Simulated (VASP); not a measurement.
Computed with PBE GGA with D3 dispersion (Becke-Johnson damping), VASP's PBE PAW potentials (set 64) (plane waves; VASP).

VASP input:

**INCAR**
```
# general
SYSTEM   =  PtTe2
PREC     =  Accurate
ENCUT    =  520
LREAL    =  F
LASPH    =  T
ICHARG   =  11

# electronic loop
EDIFF    =  1E-7
NELM     =  100
ALGO     =  Normal
LMAXMIX  =  6

# smearing
ISMEAR   =  0
SIGMA    =  0.05

# functional
GGA      =  PE
IVDW     =  12

# output
LWAVE    =  F
LCHARG   =  F
LORBIT   =  11
```

**KPOINTS**
```
k-points along high-symmetry lines
10
Line-mode
Reciprocal
  0.000000   0.000000   0.000000 ! GAMMA
  0.500000   0.000000   0.000000 ! M

  0.500000   0.000000   0.000000 ! M
  0.333333   0.333333   0.000000 ! K

  0.333333   0.333333   0.000000 ! K
  0.000000   0.000000   0.000000 ! GAMMA

  0.000000   0.000000   0.000000 ! GAMMA
  0.000000   0.000000   0.500000 ! A

  0.000000   0.000000   0.500000 ! A
  0.500000   0.000000   0.500000 ! L

  0.500000   0.000000   0.500000 ! L
  0.333333   0.333333   0.500000 ! H

  0.333333   0.333333   0.500000 ! H
  0.000000   0.000000   0.500000 ! A

  0.500000   0.000000   0.500000 ! L
  0.500000   0.000000   0.000000 ! M

  0.333333   0.333333   0.500000 ! H
  0.333333   0.333333   0.000000 ! K
```

POSCAR:
```
PtTe2
1
    2.0269346465    -3.5107534075    -0.0000000000
    2.0269346465     3.5107534075    -0.0000000000
    0.0000000000    -0.0000000000     5.0717752123
Te Pt
2 1
Direct
  0.3333330000   0.6666670000   0.2671311019
  0.6666670000   0.3333330000   0.7328688981
  0.0000000000   0.0000000000   1.0000000000
```

POTCAR, in this order: Te Pt (PBE.64 set). Program: vasp_std. Read from the step before: CHGCAR.

Output of the run:

File OSZICAR:
```
       N       E                     dE             d eps       ncg     rms          rms(c)
DAV:   1     0.112050522576E+03    0.11205E+03   -0.95197E+03  2708   0.125E+03
DAV:   2    -0.835513714357E+01   -0.12041E+03   -0.11756E+03  3487   0.220E+02
DAV:   3    -0.129570315905E+02   -0.46019E+01   -0.44720E+01  3365   0.445E+01
DAV:   4    -0.130189474996E+02   -0.61916E-01   -0.61879E-01  3558   0.559E+00
DAV:   5    -0.130199440988E+02   -0.99660E-03   -0.99657E-03  3400   0.610E-01
DAV:   6    -0.130199842922E+02   -0.40193E-04   -0.40194E-04  3824   0.964E-02
DAV:   7    -0.130199854922E+02   -0.12000E-05   -0.12001E-05  3340   0.137E-02
DAV:   8    -0.130199855508E+02   -0.58589E-07   -0.57488E-07  3053   0.259E-03
   1 F= -.14724055E+02 E0= -.14722785E+02  d E =-.253995E-02
```

File OUTCAR:
```
 val. band max:        8.8459217308   @ k =   0.0741   0.0741   0.5000

 cond. band min:       8.8726215283   @ k =   0.1481   0.1481   0.5000



 k-point     1 :       0.0000    0.0000    0.0000
  band No.  band energies     occupation
      1      -5.2130      2.00000
      2      -1.5528      2.00000
      3       2.1460      2.00000
      4       3.2175      2.00000
      5       3.2175      2.00000
      6       5.1851      2.00000
      7       5.1851      2.00000
      8       6.2455      2.00000
      9       8.4089      2.00000
     10       8.4089      2.00000
     11       9.6600      0.00000
     12       9.6600      0.00000
     13      10.5287      0.00000
     14      11.4776      0.00000
     15      13.0912      0.00000

 k-point     2 :       0.0556    0.0000    0.0000
  band No.  band energies     occupation
      1      -5.1797      2.00000
      2      -1.5764      2.00000
      3       2.1851      2.00000
      4       3.2357      2.00000
      5       3.2501      2.00000
      6       5.1588      2.00000
      7       5.1689      2.00000
      8       6.2060      2.00000
      9       8.1186      2.00000
     10       8.2642      2.00000
     11       9.4213      0.00000
     12       9.7939      0.00000
     13      10.7356      0.00000
     14      11.6914      0.00000
     15      13.2764      0.00000

 k-point     3 :       0.1111    0.0000    0.0000
  band No.  band energies     occupation
      1      -5.0808      2.00000
      2      -1.6447      2.00000
      3       2.3006      2.00000
      4       3.2892      2.00000
      5       3.3441      2.00000
      6       5.0697      2.00000
      7       5.1242      2.00000
      8       6.0725      2.00000
      9       7.5289      2.00000
     10       7.9392      2.00000
     11       9.0079      0.00006
     12      10.0860      0.00000
     13      10.8962      0.00000
     14      12.2462      0.00000
     15      13.5962      0.00000

...
```

The density is held fixed in this step, so its total energy and stress have no physical meaning. Unless said otherwise, spin-orbit coupling is left out, though it shifts the bands of the heavy elements here.

The compound is PtTe2 in the 1T layered structure. It was relaxed first.
